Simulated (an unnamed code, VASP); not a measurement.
# Cross-check of TiS2 between VASP and the unnamed code, part 2 of 2

One calculation is typed for both programs; each brings its own data sets. How far apart do they land? The cell is taken from a series of runs on this material, whose earlier steps may have relaxed, scaled, displaced or heated it; both programs get it as it stands.

VASP 6.6.1 and the unnamed code.

So far: The structure; the unnamed code: zone-centre phonons, LDA.

## (3) VASP: zone-centre phonons, LDA

Level of this step: LDA, no spin polarisation; plane waves and PAW (Ti_sv, S) (VASP).

The same cell, functional (in two slightly different forms), mesh and smearing now go to VASP, with its own data sets.

Lines of VASP's logs that name or quote its potential files are left out.

File INCAR:

```
SYSTEM = TiS2
PREC = Accurate
ENCUT = 500
EDIFF = 1E-08
NELM = 120
ISMEAR = 1
SIGMA = 0.2
LREAL = .FALSE.
ALGO = Normal
GGA = PW92
NBANDS = 18
LASPH = .TRUE.
LORBIT = 11
LWAVE = .FALSE.
LCHARG = .FALSE.
ISIF = 2
IBRION = 8
GGA_COMPAT = .FALSE.
NELMDL = -8
KPAR = 2
```

File POSCAR:

```
TiS2
1.0
    3.3533006683      0.0000000000      0.0000000000
   -1.6766503342      2.9040435652      0.0000000000
    0.0000000000      0.0000000000     29.5040000000
Ti S
1 2
Direct
    0.0000000000      0.0000000000      0.3389370933
    0.3333333333      0.6666666667      0.3864154637
    0.6666666667      0.3333333333      0.2914587229
```

File KPOINTS:

```
Automatic mesh
0
Gamma
15 15 1
0 0 0
```

Potentials, in the order of the species: Ti_sv and S (LDA family, release 64).

On the command line:

```bash
$ mpirun -np 2 vasp_std
```

Numbers of over 12 decimals in the logs are rounded to 6 here.

Output:

```text
[banner, memory and clock lines left out]
running    2 mpi-ranks, on    1 nodes
 distrk:  each k-point on    1 cores,    2 groups
 distr:  one band on    1 cores,    1 groups

 POSCAR found type information on POSCAR TiS
 POSCAR found :  2 types and       3 ions
|                                                                             |
|               ----> ADVICE to this user running VASP <----                  |
|                                                                             |
|     You enforced a specific xc type in the INCAR file but a different       |
|     [... a line on the potential file left out ...]
|     I HOPE YOU KNOW WHAT YOU ARE DOING!                                     |
|                                                                             |

 LDA part: xc-table for (Slater(with rela. corr.)+PW92), standard interpolation
 POSCAR, INCAR and KPOINTS ok, starting setup
 FFT: planning ... GRIDC
 FFT: planning ... GRID_SOFT
 FFT: planning ... GRID
 WAVECAR not read
 entering main loop
       N       E                     dE             d eps       ncg     rms          rms(c)
DAV:   1     0.176641854424E+03    0.17664E+03   -0.10579E+04  1188   0.976E+02
DAV:   2     0.176648704841E+01   -0.17488E+03   -0.17072E+03  1312   0.246E+02
DAV:   3    -0.241504424717E+02   -0.25917E+02   -0.25705E+02  1622   0.880E+01
DAV:   4    -0.253152574960E+02   -0.11648E+01   -0.11631E+01  1352   0.183E+01
DAV:   5    -0.253959586051E+02   -0.80701E-01   -0.80684E-01  1520   0.376E+00
DAV:   6    -0.253967876813E+02   -0.82908E-03   -0.82904E-03  1406   0.487E-01
DAV:   7    -0.253968228237E+02   -0.35142E-04   -0.35142E-04  1492   0.775E-02
DAV:   8    -0.253968230950E+02   -0.27127E-06   -0.27133E-06  1420   0.842E-03    0.149E+01
DAV:   9    -0.227973755997E+02    0.25994E+01   -0.27625E+01  1268   0.462E+01    0.103E+01
DAV:  10    -0.222346866959E+02    0.56269E+00   -0.16238E+01  1306   0.319E+01    0.617E+00
DAV:  11    -0.219089998215E+02    0.32569E+00   -0.39066E+00  1096   0.167E+01    0.273E+00
DAV:  12    -0.218319139378E+02    0.77086E-01   -0.38178E-01  1134   0.531E+00    0.873E-01
DAV:  13    -0.218263776356E+02    0.55363E-02   -0.24153E-02  1252   0.118E+00    0.539E-01
DAV:  14    -0.218281237655E+02   -0.17461E-02   -0.90556E-03  1128   0.623E-01    0.450E-01
[...]
DAV:  26    -0.218256813259E+02   -0.29316E-05   -0.12921E-07  1286   0.159E-03    0.108E-03
DAV:  27    -0.218256829415E+02   -0.16156E-05   -0.57612E-08  1078   0.104E-03    0.581E-04
DAV:  28    -0.218256831875E+02   -0.24599E-06   -0.66996E-09   920   0.584E-04    0.136E-04
DAV:  29    -0.218256833841E+02   -0.19661E-06   -0.35884E-09   738   0.421E-04    0.186E-04
DAV:  30    -0.218256834636E+02   -0.79533E-07   -0.55036E-10   772   0.239E-04    0.684E-05
DAV:  31    -0.218256834868E+02   -0.23210E-07   -0.42285E-12   690   0.945E-05    0.542E-05
DAV:  32    -0.218256834976E+02   -0.10730E-07    0.40571E-11   644   0.922E-05    0.146E-05
DAV:  33    -0.218256834987E+02   -0.10950E-08    0.18402E-10   634   0.453E-05
   1 F= -.21825683E+02 E0= -.21826645E+02  d E =0.288453E-02
 Linear response reoptimize wavefunctions to high precision
DAV:   1    -0.218256834999E+02   -0.12346E-08    0.20486E-10   646   0.201E-05
DAV:   2    -0.218256834998E+02    0.74579E-10    0.21139E-10   648   0.899E-06
 Linear response DOF=           4
 Linear response progress:
  Degree of freedom:   1/  4
       N       E                     dE             d eps       ncg     rms          rms(c)
RMM:   1    -0.688463704774E+00   -0.68846E+00    0.15174E+01  2323   0.126E+02
RMM:   2    -0.663742422096E+00    0.24721E-01   -0.28552E-01  3925   0.441E+00    0.247E-01
RMM:   3    -0.661302616469E+00    0.24398E-02   -0.23746E-02  4608   0.100E+00    0.127E-01
RMM:   4    -0.661324636680E+00   -0.22020E-04   -0.14933E-02  5318   0.493E-01    0.338E-02
RMM:   5    -0.662529168653E+00   -0.12045E-02   -0.14195E-03  5638   0.188E-01    0.160E-02
RMM:   6    -0.663110836190E+00   -0.58167E-03   -0.38011E-04  5623   0.832E-02    0.573E-03
RMM:   7    -0.663235825616E+00   -0.12499E-03   -0.87296E-05  5619   0.424E-02    0.450E-03
RMM:   8    -0.663294379314E+00   -0.58554E-04   -0.36902E-05  5684   0.225E-02    0.916E-04
RMM:   9    -0.663298444863E+00   -0.40655E-05   -0.22370E-05  6093   0.132E-02    0.423E-04
RMM:  10    -0.663306170725E+00   -0.77259E-05   -0.17546E-05  6077   0.791E-03    0.194E-04
RMM:  11    -0.663311548027E+00   -0.53773E-05   -0.12793E-05  6050   0.520E-03    0.119E-04
RMM:  12    -0.663311565957E+00   -0.17930E-07   -0.11194E-05  6146   0.383E-03    0.600E-05
RMM:  13    -0.663314102663E+00   -0.25367E-05   -0.94623E-06  5941   0.300E-03    0.373E-05
RMM:  14    -0.663313289840E+00    0.81282E-06   -0.80554E-06  6152   0.248E-03    0.386E-05
RMM:  15    -0.663312934515E+00    0.35532E-06   -0.71880E-06  5991   0.213E-03    0.860E-05
RMM:  16    -0.663313422169E+00   -0.48765E-06   -0.61223E-06  5720   0.188E-03    0.754E-05
RMM:  17    -0.663313518571E+00   -0.96402E-07   -0.55117E-06  6209   0.168E-03    0.917E-05
RMM:  18    -0.663313763992E+00   -0.24542E-06   -0.46794E-06  5991   0.151E-03    0.102E-04
RMM:  19    -0.663314137255E+00   -0.37326E-06   -0.41986E-06  5621   0.139E-03    0.107E-04
RMM:  20    -0.663314337091E+00   -0.19984E-06   -0.36469E-06  5411   0.127E-03    0.109E-04
 first order change of Fermi-energy   0.15889E-02
 force on displaced ion       1 direction 1 :  -3.267   0.000   0.000
 Linear response progress:
  Degree of freedom:   2/  4
       N       E                     dE             d eps       ncg     rms          rms(c)
RMM:   1    -0.823851543056E+00   -0.82385E+00    0.18569E+01   976   0.129E+02
RMM:   2    -0.798517658258E+00    0.25334E-01   -0.24550E-01  1582   0.389E+00    0.268E-01
RMM:   3    -0.795120111047E+00    0.33975E-02   -0.28483E-02  1892   0.999E-01    0.147E-01
RMM:   4    -0.795183017429E+00   -0.62906E-04   -0.18442E-02  2091   0.491E-01    0.893E-02
RMM:   5    -0.796015219008E+00   -0.83220E-03   -0.19714E-03  2302   0.194E-01    0.548E-02
RMM:   6    -0.797121552308E+00   -0.11063E-02   -0.43377E-04  2070   0.916E-02    0.136E-02
RMM:   7    -0.797247042105E+00   -0.12549E-03   -0.16580E-04  2256   0.478E-02    0.440E-03
RMM:   8    -0.797195409552E+00    0.51633E-04   -0.68878E-05  2321   0.247E-02    0.246E-03
RMM:   9    -0.797170203774E+00    0.25206E-04   -0.44499E-05  2225   0.161E-02    0.187E-03
RMM:  10    -0.797210189891E+00   -0.39986E-04   -0.28713E-05  2088   0.114E-02    0.530E-04
RMM:  11    -0.797222103863E+00   -0.11914E-04   -0.21577E-05  2280   0.848E-03    0.329E-04
RMM:  12    -0.797223586764E+00   -0.14829E-05   -0.14367E-05  2222   0.682E-03    0.272E-04
RMM:  13    -0.797217346531E+00    0.62402E-05   -0.14881E-05  2297   0.548E-03    0.202E-04
RMM:  14    -0.797221049892E+00   -0.37034E-05   -0.92294E-06  2304   0.454E-03    0.101E-04
[...]
RMM:  39    -0.797217669687E+00   -0.10686E-09    0.29505E-07  1904   0.219E-04    0.418E-05
RMM:  40    -0.797217667740E+00    0.19471E-08    0.35653E-07  1987   0.201E-04    0.465E-05
RMM:  41    -0.797217671309E+00   -0.35686E-08    0.33900E-07  1791   0.186E-04    0.517E-05
RMM:  42    -0.797217670855E+00    0.45318E-09    0.41500E-07  1647   0.171E-04    0.566E-05
RMM:  43    -0.797217676498E+00   -0.56430E-08    0.34400E-07  1968   0.159E-04    0.631E-05
RMM:  44    -0.797217677951E+00   -0.14525E-08    0.42342E-07  1500   0.147E-04    0.678E-05
RMM:  45    -0.797217678653E+00   -0.70257E-09    0.30179E-07  1481   0.136E-04    0.715E-05
RMM:  46    -0.797217679508E+00   -0.85418E-09    0.41128E-07  1353   0.126E-04    0.750E-05
 first order change of Fermi-energy   0.92513E-03
 force on displaced ion       1 direction 3 :  -0.000  -0.000 -14.593
 Linear response progress:
  Degree of freedom:   3/  4
       N       E                     dE             d eps       ncg     rms          rms(c)
RMM:   1    -0.113534536758E+00   -0.11353E+00   -0.17247E-01 10020   0.200E+00
RMM:   2    -0.962870792982E-01    0.17247E-01   -0.11808E-02  7948   0.654E-01    0.115E-01
RMM:   3    -0.968303101709E-01   -0.54323E-03   -0.13591E-03  8759   0.212E-01    0.532E-02
RMM:   4    -0.972448055478E-01   -0.41450E-03   -0.56608E-04  9754   0.100E-01    0.205E-02
RMM:   5    -0.973985796908E-01   -0.15377E-03   -0.11536E-04 10321   0.456E-02    0.964E-03
RMM:   6    -0.973689866329E-01    0.29593E-04   -0.26956E-05 10269   0.205E-02    0.391E-03
RMM:   7    -0.973806677282E-01   -0.11681E-04   -0.24830E-05 10236   0.104E-02    0.175E-03
RMM:   8    -0.973858997448E-01   -0.52320E-05    0.97214E-06 10421   0.550E-03    0.115E-03
RMM:   9    -0.973868288811E-01   -0.92914E-06   -0.70685E-06 10783   0.301E-03    0.248E-04
RMM:  10    -0.973865366171E-01    0.29226E-06    0.30082E-06 10782   0.159E-03    0.119E-04
RMM:  11    -0.973866816956E-01   -0.14508E-06   -0.43086E-06 10912   0.884E-04    0.114E-04
RMM:  12    -0.973862766086E-01    0.40509E-06    0.39966E-07 10887   0.481E-04    0.463E-05
RMM:  13    -0.973863257377E-01   -0.49129E-07   -0.16935E-06 10767   0.288E-04    0.276E-05
RMM:  14    -0.973863337817E-01   -0.80440E-08    0.18415E-08 11011   0.164E-04    0.960E-06
 first order change of Fermi-energy   0.38273E-03
 force on displaced ion       2 direction 1 :  -4.368   0.001   0.002
 Linear response progress:
  Degree of freedom:   4/  4
       N       E                     dE             d eps       ncg     rms          rms(c)
RMM:   1    -0.168119180967E+00   -0.16812E+00   -0.17137E-01  2383   0.207E+00
RMM:   2    -0.149075549430E+00    0.19044E-01   -0.12546E-02  1965   0.632E-01    0.183E-01
RMM:   3    -0.149431969397E+00   -0.35642E-03   -0.14284E-03  1843   0.272E-01    0.137E-01
RMM:   4    -0.149476889681E+00   -0.44920E-04   -0.71343E-04  1942   0.208E-01    0.698E-02
RMM:   5    -0.149584336505E+00   -0.10745E-03   -0.28087E-04  2020   0.105E-01    0.292E-02
RMM:   6    -0.149621147411E+00   -0.36811E-04   -0.11198E-04  2280   0.551E-02    0.175E-02
RMM:   7    -0.149589539055E+00    0.31608E-04   -0.25987E-05  2339   0.281E-02    0.933E-03
RMM:   8    -0.149579646445E+00    0.98926E-05   -0.16243E-05  2249   0.150E-02    0.332E-03
RMM:   9    -0.149589704602E+00   -0.10058E-04   -0.12247E-05  2422   0.768E-03    0.176E-03
RMM:  10    -0.149586368079E+00    0.33365E-05    0.10912E-05  2400   0.412E-03    0.556E-04
RMM:  11    -0.149585122083E+00    0.12460E-05   -0.10648E-05  2470   0.217E-03    0.348E-04
RMM:  12    -0.149583738582E+00    0.13835E-05   -0.48444E-07  2406   0.103E-03    0.105E-04
RMM:  13    -0.149583466122E+00    0.27246E-06   -0.40537E-06  2261   0.787E-04    0.276E-04
RMM:  14    -0.149583234107E+00    0.23202E-06   -0.62881E-07  2418   0.468E-04    0.450E-05
RMM:  15    -0.149582735319E+00    0.49879E-06   -0.50106E-07  2253   0.306E-04    0.853E-05
RMM:  16    -0.149582634103E+00    0.10122E-06    0.28654E-08  2427   0.217E-04    0.181E-05
RMM:  17    -0.149582623438E+00    0.10665E-07    0.10549E-07  2495   0.121E-04    0.337E-05
RMM:  18    -0.149582604683E+00    0.18755E-07    0.13986E-08  2488   0.704E-05    0.187E-05
RMM:  19    -0.149582597682E+00    0.70006E-08   -0.14298E-07  2164   0.717E-05    0.843E-06
RMM:  20    -0.149582592094E+00    0.55883E-08   -0.15477E-08  2332   0.401E-05    0.299E-06
 first order change of Fermi-energy  -0.70546E+00
 force on displaced ion       2 direction 3 :   0.000  -0.000 -10.107
 Linear response finished
```

OUTCAR, selected parts (step 3):

```text
ion  position               nearest neighbor table
   1  0.000  0.000  0.339-   3 2.39   2 2.39   3 2.39   2 2.39   3 2.39   2 2.39
   2  0.333  0.667  0.386-   1 2.39   1 2.39   1 2.39
   3  0.667  0.333  0.291-   1 2.39   1 2.39   1 2.39

  LATTYP: Found a hexagonal cell.
 ALAT       =     3.3533006683
 C/A-ratio  =     8.7984952494

 Subroutine GETGRP returns: Found 12 space group operations
 (whereof  6 operations were pure point group operations)

The static configuration has the point symmetry C_3v.
 The point group associated with its full space group is D_3d.

 Found     27 irreducible k-points:

   k-points           NKPTS =     27   k-points in BZ     NKDIM =     27   number of bands    NBANDS=     18

   dimension x,y,z NGX =    24 NGY =   24 NGZ =  216
   dimension x,y,z NGXF=    48 NGYF=   48 NGZF=  432

   ENCUT  =  500.0 eV  36.75 Ry    6.06 a.u.   6.11  6.11 53.79*2*pi/ulx,y,z

   NELECT =      24.0000    total number of electrons

 k-points in reciprocal lattice and weights: Automatic mesh
   0.00000000  0.00000000  0.00000000       0.004
   0.06666667  0.00000000  0.00000000       0.027
   0.13333333  0.00000000  0.00000000       0.027
   0.20000000 -0.00000000  0.00000000       0.027
   0.26666667  0.00000000  0.00000000       0.027
   0.33333333  0.00000000  0.00000000       0.027
   0.40000000  0.00000000  0.00000000       0.027
   0.46666667  0.00000000  0.00000000       0.027
   0.06666667  0.06666667  0.00000000       0.027
[...]
0.33333333  0.26666667  0.00000000       0.053
   0.33333333  0.33333333  0.00000000       0.009

 average (electrostatic) potential at core
       1 -85.2134       2 -95.2669       3 -95.2669

  Total       -0.6099034     -0.6099034     -0.0127115      0.0000000      0.0000000      0.0000000
  in kB       -3.4010666     -3.4010666     -0.0708844      0.0000000      0.0000000      0.0000000
  external PRESSURE =      -2.2910059 kB  Pullay stress =       0.0000000 kB

  energy-cutoff  :      500.00
  volume of cell :      287.31
      direct lattice vectors                 reciprocal lattice vectors
     3.353300668  0.000000000  0.000000000     0.298213641  0.172173726  0.000000000
    -1.676650334  2.904043565  0.000000000     0.000000000  0.344347451  0.000000000
     0.000000000  0.000000000 29.504000000     0.000000000  0.000000000  0.033893709

 POSITION                                       TOTAL-FORCE (eV/Angst)
 -----------------------------------------------------------------------------------
      0.00000      0.00000     10.00000        -0.000000      0.000000     -0.000000
     -0.00000      1.93603     11.40080         0.000000     -0.000000      0.005035
      1.67665      0.96801      8.59920         0.000000      0.000000     -0.005035
 -----------------------------------------------------------------------------------
    total drift:                               -0.000000      0.000000      0.000022

 Eigenvectors and eigenvalues of the dynamical matrix
 ----------------------------------------------------

   1 f  =   11.409171 THz    71.685935 2PiTHz  380.568978 cm-1    47.184518 meV
             X         Y         Z           dx          dy          dz
      0.000000  0.000000 10.000000     0.000000    0.000000   -0.756478
     -0.000000  1.936029 11.400802     0.000000    0.000000    0.462461
      1.676650  0.968015  8.599198    -0.000000   -0.000000    0.462461

   2 f  =    9.919262 THz    62.324562 2PiTHz  330.870970 cm-1    41.022754 meV
             X         Y         Z           dx          dy          dz
      0.000000  0.000000 10.000000     0.000000    0.000000   -0.000000
     -0.000000  1.936029 11.400802     0.000000    0.000000    0.707107
      1.676650  0.968015  8.599198    -0.000000   -0.000000   -0.707107

   3 f  =    7.377599 THz    46.354820 2PiTHz  246.090204 cm-1    30.511283 meV
             X         Y         Z           dx          dy          dz
      0.000000  0.000000 10.000000     0.000000   -0.000000    0.000000
     -0.000000  1.936029 11.400802     0.676852   -0.204626    0.000000
      1.676650  0.968015  8.599198    -0.676852    0.204626    0.000000

   4 f  =    7.377599 THz    46.354820 2PiTHz  246.090204 cm-1    30.511283 meV
             X         Y         Z           dx          dy          dz
      0.000000  0.000000 10.000000    -0.000000   -0.000000    0.000000
     -0.000000  1.936029 11.400802    -0.204626   -0.676852    0.000000
      1.676650  0.968015  8.599198     0.204626    0.676852    0.000000

   5 f  =    5.369839 THz    33.739692 2PiTHz  179.118542 cm-1    22.207859 meV
             X         Y         Z           dx          dy          dz
      0.000000  0.000000 10.000000     0.727989   -0.220089    0.000000
     -0.000000  1.936029 11.400802    -0.439481    0.132866    0.000000
      1.676650  0.968015  8.599198    -0.439481    0.132866    0.000000

   6 f  =    5.369839 THz    33.739692 2PiTHz  179.118542 cm-1    22.207859 meV
             X         Y         Z           dx          dy          dz
      0.000000  0.000000 10.000000    -0.220089   -0.727989    0.000000
     -0.000000  1.936029 11.400802     0.132866    0.439481    0.000000
      1.676650  0.968015  8.599198     0.132866    0.439481    0.000000

   7 f/i=    0.003306 THz     0.020770 2PiTHz    0.110263 cm-1     0.013671 meV
             X         Y         Z           dx          dy          dz
      0.000000  0.000000 10.000000     0.000000   -0.000000   -0.654019
     -0.000000  1.936029 11.400802     0.000000   -0.000000   -0.534911
      1.676650  0.968015  8.599198     0.000000   -0.000000   -0.534911

   8 f/i=    0.031837 THz     0.200040 2PiTHz    1.061982 cm-1     0.131669 meV
             X         Y         Z           dx          dy          dz
      0.000000  0.000000 10.000000     0.172377    0.626003   -0.000000
     -0.000000  1.936029 11.400802     0.142769    0.518479   -0.000000
      1.676650  0.968015  8.599198     0.142769    0.518479   -0.000000

   9 f/i=    0.031837 THz     0.200040 2PiTHz    1.061982 cm-1     0.131669 meV
             X         Y         Z           dx          dy          dz
      0.000000  0.000000 10.000000    -0.626003    0.172377   -0.000000
     -0.000000  1.936029 11.400802    -0.518479    0.142769   -0.000000
      1.676650  0.968015  8.599198    -0.518479    0.142769   -0.000000

 ELASTIC MODULI CONTR FROM IONIC RELAXATION (kBar)
 Direction    XX          YY          ZZ          XY          YZ          ZX
 --------------------------------------------------------------------------------
 XX         -88.4472    -62.9238   -146.2526      0.0000     46.5168     -0.0000
 YY         -62.9238    -88.4472   -146.2526      0.0000    -46.5168      0.0000
 ZZ        -146.2526   -146.2526   -282.6144      0.0000      0.0000     -0.0000
 XY           0.0000      0.0000      0.0000    -12.7617      0.0000     40.5783
 YZ          46.5168    -46.5168      0.0000      0.0000   -169.5556      0.0000
 ZX          -0.0000      0.0000     -0.0000     40.5783      0.0000   -129.0270
 --------------------------------------------------------------------------------
```

This run has no spin polarisation, so a moment on Ti, if there is one, isn't seen. Energies printed during the response cycles are not total energies of the cell.

## (4) Side by side

Known differences besides the potentials themselves: the unnamed code cuts the interaction across the vacuum, VASP repeats the sheet without a dipole correction; the cutoff is 420 eV in the unnamed code and 500 eV in VASP; VASP's log shows a relativistic correction to its local exchange, the unnamed code's none. Total energies have different zeros and are not compared.

Compared:

```csv
quantity,unnamed code,VASP,difference
optical mode 1 to 2 (cm⁻¹),178.7,179.1,-0.22 %
optical mode 3 to 4 (cm⁻¹),246.3,246.1,+0.08 %
optical mode 5 (cm⁻¹),331.7,330.9,+0.24 %
optical mode 6 (cm⁻¹),380.6,380.6,+0.02 %
```

Modes are paired by rising frequency, not by their patterns, so a pair may set unlike modes beside each other; they are those without the splitting of longitudinal modes. Where the cell holds vacuum, a pressure given here is an average over it and none of the material.

## (5) Summary of results

| Property | Result |
| --- | --- |
| r.m.s. difference of the optical zone-centre modes, each program's sorted by frequency (zone-centre phonons, LDA) | 0.41 cm⁻¹ |

**Reading.** The r.m.s. difference of the optical zone-centre modes, each program's sorted by frequency is 0.41 cm⁻¹ (zone-centre phonons, LDA). How closely two codes agree says nothing of how well the functional describes the real material.

[Lines on the potential files, build, host, timing and source positions are cut from VASP's logs without a mark.]

[Logs are printed without paths, hosts, clocks, repeated set-up lines and the standing remarks that a program may print on its own settings, such as how far it seeks lower states.]

[Hosts, paths, dates, database ids (printed as entryN), source tags and the programs' standing remarks are cut or masked in the printed files.]

[VASP runs that did not converge can be left out without a line of their own.]
